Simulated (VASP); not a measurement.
```
IrMo
1.0
    4.44589     0.00000     0.00000
    0.00000     2.76093     0.00000
    0.00000     0.00000     4.82102
Mo Ir
2 2
Direct
  0.25188   0.98806   0.83015
  0.77469   0.99398   0.17627
  0.25039   0.49511   0.30851
  0.72303   0.52284   0.68507
```

These are LDA (Ceperley-Alder, Perdew-Zunger), VASP's LDA PAW potentials (set 64) (plane waves; VASP 6.6.1) values and carry that method's errors. Numerical set-up: 300 eV cut-off, 5×7×4 Γ-centred mesh, Fermi-Dirac smearing of 0.10 eV, potentials Mo_sv Ir.

At this cut-off the stress carries a Pulay error, which pulls relaxed volumes low. Unless said otherwise, spin-orbit coupling is left out, though it shifts the bands of the heavy elements here.

Task: Predict the energy per atom (σ→0), pressure, band gap (on the k-mesh) with the smallest direct gap where there is one.

Result: 
```json
{
 "band gap (on the k-mesh)": "none (metal, semimetal or under 0.01 eV)",
 "energy per atom (σ→0)": "-11.517 eV/atom",
 "pressure": "-6.82 GPa"
}
```

The structure comes from a computed database's MoIr entry; how it stands against other phases isn't given here. The cell was not relaxed at this level, atoms are displaced from their ideal sites. The k-mesh is coarse (spacing up to 0.33 per Å, 2π included), so the numbers may not be converged in it.
